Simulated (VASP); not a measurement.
Level of theory: PBEsol GGA, VASP's PBE PAW potentials (set 64) (plane waves; VASP).

VASP input:

### POSCAR
```
CrAgS2
1
    1.7373910525     1.0030831381     6.6613392176
   -1.7373910525     1.0030831381     6.6613392176
    0.0000000000    -2.0061662763     6.6613392176
Cr Ag S
1 1 2
Direct
  0.0010066567   0.0010066567   0.0010066567
  0.1535839485   0.1535839485   0.1535839485
  0.7340262483   0.7340262483   0.7340262483
  0.2727801465   0.2727801465   0.2727801465
```

KPOINTS:
```
Regular mesh
0
Gamma
 7 7 7
0 0 0
```

### INCAR
```
SYSTEM = CrAgS2
PREC = Accurate; ENCUT = 400; LREAL = .False.
LASPH = .True.
EDIFF = 1E-6; NELM = 100; ALGO = Normal
LMAXMIX = 4
ISMEAR = 0; SIGMA = 0.05
GGA = PS
ISPIN = 2
IBRION = 2; NSW = 60; ISIF = 3
EDIFFG = -0.02
LWAVE = .False.; LCHARG = .False.; LORBIT = 10
```

POTCAR, in this order: Cr_pv Ag S (PBE.64 set). Program: vasp_std. The INCAR's line for the spin-polarised start is left out here.

What VASP printed:

OSZICAR:
```
       N       E                     dE             d eps       ncg     rms          rms(c)
DAV:   1     0.231305592457E+03    0.23131E+03   -0.15563E+04  4248   0.125E+03
DAV:   2    -0.104636354431E+02   -0.24177E+03   -0.23414E+03  4178   0.339E+02
DAV:   3    -0.260426054668E+02   -0.15579E+02   -0.15206E+02  4936   0.855E+01
DAV:   4    -0.263961379360E+02   -0.35353E+00   -0.35296E+00  4532   0.131E+01
DAV:   5    -0.264069094110E+02   -0.10771E-01   -0.10771E-01  5404   0.226E+00    0.176E+01
DAV:   6    -0.255475270839E+02    0.85938E+00   -0.23865E+01  4880   0.494E+01    0.157E+01
DAV:   7    -0.243847173621E+02    0.11628E+01   -0.12217E+01  5102   0.551E+01    0.911E+00
DAV:   8    -0.242155852051E+02    0.16913E+00   -0.98931E-01  4068   0.103E+01    0.405E+00
DAV:   9    -0.241846684551E+02    0.30917E-01   -0.28388E-01  4798   0.540E+00    0.120E+00
DAV:  10    -0.241840401149E+02    0.62834E-03   -0.25727E-02  4292   0.187E+00    0.487E-01
DAV:  11    -0.241833953096E+02    0.64481E-03   -0.47795E-03  5168   0.756E-01    0.197E-01
DAV:  12    -0.241834920894E+02   -0.96780E-04   -0.66924E-04  4564   0.190E-01    0.111E-01
DAV:  13    -0.241834825870E+02    0.95024E-05   -0.90695E-05  4814   0.994E-02    0.554E-02
DAV:  14    -0.241834887024E+02   -0.61154E-05   -0.34302E-05  4860   0.469E-02    0.173E-02
DAV:  15    -0.241834902381E+02   -0.15357E-05   -0.49377E-06  4290   0.177E-02    0.621E-03
DAV:  16    -0.241834903550E+02   -0.11687E-06   -0.38234E-07  2020   0.431E-03
   1 F= -.24183490E+02 E0= -.24183490E+02  d E =-.241835E+02  mag=     3.0000
       N       E                     dE             d eps       ncg     rms          rms(c)
DAV:   1    -0.241888101262E+02   -0.53199E-02   -0.98726E-02  4046   0.361E+00    0.603E-01
DAV:   2    -0.241853653554E+02    0.34448E-02   -0.28068E-02  4124   0.218E+00    0.477E-01
DAV:   3    -0.241838237994E+02    0.15416E-02   -0.55299E-03  4496   0.119E+00    0.188E-01
DAV:   4    -0.241836633826E+02    0.16042E-03   -0.58040E-04  4176   0.260E-01    0.825E-02
DAV:   5    -0.241836314575E+02    0.31925E-04   -0.10880E-04  4874   0.954E-02    0.479E-02
DAV:   6    -0.241836286155E+02    0.28419E-05   -0.12018E-05  4616   0.477E-02    0.282E-02
DAV:   7    -0.241836295604E+02   -0.94487E-06   -0.37501E-06  4622   0.175E-02
   2 F= -.24183630E+02 E0= -.24183630E+02  d E =-.139205E-03  mag=     3.0000
       N       E                     dE             d eps       ncg     rms          rms(c)
DAV:   1    -0.241839422835E+02   -0.31367E-03   -0.56186E-03  4046   0.863E-01    0.145E-01
DAV:   2    -0.241837505656E+02    0.19172E-03   -0.16278E-03  4138   0.530E-01    0.116E-01
DAV:   3    -0.241836586405E+02    0.91925E-04   -0.31801E-04  4488   0.283E-01    0.445E-02
DAV:   4    -0.241836492006E+02    0.94399E-05   -0.31803E-05  4104   0.592E-02    0.199E-02
DAV:   5    -0.241836462947E+02    0.29059E-05   -0.63113E-06  4470   0.237E-02    0.113E-02
DAV:   6    -0.241836456341E+02    0.66058E-06   -0.64893E-07  2158   0.117E-02
   3 F= -.24183646E+02 E0= -.24183646E+02  d E =-.155279E-03  mag=     3.0000
       N       E                     dE             d eps       ncg     rms          rms(c)
DAV:   1    -0.241836948978E+02   -0.48603E-04   -0.47153E-03  3872   0.485E-01    0.444E-02
DAV:   2    -0.241836927990E+02    0.20988E-05   -0.25082E-04  4744   0.140E-01    0.279E-02
DAV:   3    -0.241836899552E+02    0.28438E-05   -0.14902E-05  4562   0.394E-02    0.172E-02
DAV:   4    -0.241836885426E+02    0.14126E-05   -0.47341E-06  3682   0.289E-02    0.125E-02
DAV:   5    -0.241836877850E+02    0.75769E-06   -0.26107E-06  3110   0.178E-02
   4 F= -.24183688E+02 E0= -.24183688E+02  d E =-.421509E-04  mag=     3.0000
```

### OUTCAR
```
------------------------ aborting loop because EDIFF is reached ----------------------------------------
  FORCE on cell =-STRESS in cart. coord.  units (eV):
  Direction    XX          YY          ZZ          XY          YZ          ZX
  --------------------------------------------------------------------------------------
  Total       -0.0028566     -0.0028566      0.0197871      0.0000000     -0.0000000      0.0000000
  in kB       -0.0658915     -0.0658915      0.4564169      0.0000000     -0.0000000      0.0000000
  external PRESSURE =       0.1082113 kB  Pullay stress =       0.0000000 kB
  volume of cell :       69.46
      direct lattice vectors                 reciprocal lattice vectors
     1.735509760  1.001996973  6.657109172     0.288099792  0.166334501  0.050071784
    -1.735509760  1.001996973  6.657109172    -0.288099792  0.166334501  0.050071784
     0.000000000 -2.003993947  6.657109172     0.000000000 -0.332669002  0.050071784
  FREE ENERGIE OF THE ION-ELECTRON SYSTEM (eV)
  ---------------------------------------------------
  free  energy   TOTEN  =       -24.1836877850 eV

  energy  without entropy=      -24.1836877850  energy(sigma->0) =      -24.18368778

 total charge

# of ion       s       p       d       tot
------------------------------------------
    1        0.289   6.306   4.140  10.736
    2        0.340   0.267   9.228   9.835
    3        1.322   2.382   0.000   3.704
    4        1.320   2.391   0.000   3.711
--------------------------------------------------
tot          3.271  11.347  13.368  27.986

 magnetization (x)

# of ion       s       p       d       tot
------------------------------------------
    1        0.034   0.038   2.757   2.829
    2        0.012   0.007   0.008   0.027
    3        0.000  -0.022   0.000  -0.022
    4       -0.005  -0.062   0.000  -0.067
--------------------------------------------------
tot          0.042  -0.039   2.765   2.768

 reached required accuracy - stopping structural energy minimisation
```
(Selected blocks of OUTCAR.)

File CONTCAR:
```
CrAgS2
   1.00000000000000
     1.7355097597324236    1.0019969733887597    6.6571091715536053
    -1.7355097597324236    1.0019969733887597    6.6571091715536053
     0.0000000000000000   -2.0039939468773480    6.6571091715535955
  Cr              Ag              S
     1     1     2
Direct
     0.0009883151265138    0.0009883151265138    0.0009883151265138
     0.1535461133171404    0.1535461133171404    0.1535461133171404
     0.7341463890497409    0.7341463890497409    0.7341463890497409
     0.2727161825065986    0.2727161825065986    0.2727161825065986
```

### OUTCAR
```
 val. band max:        6.5549832221   @ k =  -0.1429   0.1429   0.0000

 cond. band min:       7.0705151887   @ k =  -0.4286  -0.4286   0.1429


 Fermi energy:         6.8240253232

 spin component 1

 k-point     1 :       0.0000    0.0000    0.0000
  band No.  band energies     occupation
      1     -37.3730      1.00000
      2     -37.3397      1.00000
      3     -37.3397      1.00000
      4      -7.9707      1.00000
      5      -6.3197      1.00000
      6      -0.1619      1.00000
      7       1.5799      1.00000
      8       2.1232      1.00000
      9       2.1232      1.00000
     10       2.6305      1.00000
     11       2.6305      1.00000
     12       2.9330      1.00000
     13       2.9330      1.00000
     14       5.1659      1.00000
     15       5.1738      1.00000
     16       5.1738      1.00000
     17       5.4872      1.00000
     18       6.3207      1.00000
     19       6.3207      1.00000
     20       8.5865      0.00000
     21       8.8920      0.00000
     22       8.8920      0.00000

 k-point     2 :       0.1429    0.0000    0.0000
  band No.  band energies     occupation
      1     -37.3722      1.00000
      2     -37.3459      1.00000
      3     -37.3413      1.00000
      4      -7.7461      1.00000
      5      -6.2515      1.00000
      6       0.0917      1.00000
      7       1.6250      1.00000
      8       1.9185      1.00000
      9       2.1195      1.00000
     10       2.3179      1.00000
     11       2.6574      1.00000
     12       2.7412      1.00000
     13       3.0540      1.00000
     14       4.5146      1.00000
     15       4.8635      1.00000
     16       5.2605      1.00000
     17       5.7862      1.00000
     18       6.0468      1.00000
     19       6.4994      1.00000
     20       8.0127      0.00000
     21       8.6884      0.00000
     22       9.4228      0.00000

 k-point     3 :       0.2857    0.0000    0.0000
...
```

The run has a spin-polarised start. With one Cr per cell the order is ferromagnetic; AgCrS2 is an antiferromagnet at low temperature, and such orders need a larger cell, so the energy and gap here are those of the ferromagnetic state.

The structure comes from a computed database's CrAgS2 entry (R3m); how it stands against other phases isn't given here. This run relaxes it. Symmetry was kept, so distortions that lower it aren't found. The start is the result of an earlier pass.
